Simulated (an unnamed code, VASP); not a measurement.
Two plane-wave programs on AlCl

INCAR

```
PREC = Accurate
ENCUT = 600
EDIFF = 1E-6
ISMEAR = -1
SIGMA = 0.05
LREAL = False
LASPH = True
NELM = 80
ALGO = Normal
ISIF = 3
LWAVE = False
LCHARG = False
GGA = B5
ALDAX = 1.0
AGGAX = 1.0
AGGAC = 1.0
ALDAC = 0.0
IBRION = 2
NSW = 40
EDIFFG = -0.005
```

File KPOINTS:

```
Automatic mesh
0
Gamma
  8 8 8
```

The input POSCAR:

```
AlCl
1.0
    0.0000000000      2.8486347600      2.8486347600
    2.8486347600      0.0000000000      2.8486347600
    2.8486347600      2.8486347600      0.0000000000
Al Cl
1 1
Direct
    0.5000000000      0.5000000000      0.5000000000
    0.0000000000      0.0000000000      0.0000000000
```

The input input.yaml:

```yaml
crystal:
  lattice:
    - [0.0, 2.84863476, 2.84863476]
    - [2.84863476, 0.0, 2.84863476]
    - [2.84863476, 2.84863476, 0.0]
  atoms:
    - { symbol: Al, position: [0.5, 0.5, 0.5] }
    - { symbol: Cl, position: [0.0, 0.0, 0.0] }
hamiltonian:
  xc: blyp
  pseudopotentials: { kind: paw }
kpoints:
  mp_grid: { grid: [8, 8, 8] }
scf:
  occupations: { method: fermi_dirac, width: 0.05 }
output:
  forces: true
  stress: true
  eigenvalues: true
relax:
  f_tol: 0.01
  max_steps: 40
  cell: { stress_tol: 0.05 }
```

The cell was built by a generator and needn't be a form met in nature.

Alike in both runs: task relaxation of cell and atoms; functional BLYP; k mesh 8 × 8 × 8; occupations fermi-dirac, width 0.05 eV; no spin polarisation.

|  | VASP | unnamed code |
| --- | --- | --- |
| version | VASP 6.6.1 | unnamed code |
| potentials or method | VASP PAW PBE potentials, release 64 (Al, Cl) | unnamed-code PAW |
| plane-wave cutoff (eV) | 600 | 420 |
| valence electrons in the cell | 10 | 10 |

The unnamed code gave:

```
gap on the k mesh at the Fermi level, each at its own relaxed structure (eV) : 1.39
relaxed volume (Å³/atom)                                                     : 31.69
relaxed cell length with the largest relative difference (Å)                 : 4.475
energy change over the relaxation (meV/atom)                                 : -195
```

Question: What did VASP give for the same quantities?

Answer: gap on the k mesh at the Fermi level, each at its own relaxed structure (eV): 1.37; relaxed volume (Å³/atom): 31.59; relaxed cell length with the largest relative difference (Å): 4.471; energy change over the relaxation (meV/atom): -194.

Caveats: the volume moved by over 15 %; the PAW data sets were made with another functional, which shifts forces and pressure a little (VASP); the plane-wave basis is chosen anew once the cell has moved, so the energies of steps on either side of that aren't comparable (unnamed code); the PAW data sets come from PBE, with cores solved anew for the run's functional, which leaves a small shift of forces and pressure (unnamed code). A k mesh can miss the band edges. Expect the measured gap to be larger: semilocal functionals such as BLYP lack the derivative discontinuity.

How long it took:

- unnamed code: 5.7 s of wall time on 2 threads of an Arm Neoverse V1, started by `dft run input.yaml --threads 2 --pin off --max-ram 5632MiB --backend cpu --events-out ev --progress --plain --runs-dir out`.

Each run was timed once on a host shared with other jobs, which can slow it. The unnamed code's time covers its whole relaxation, of 7 steps. The unnamed code was a development build.
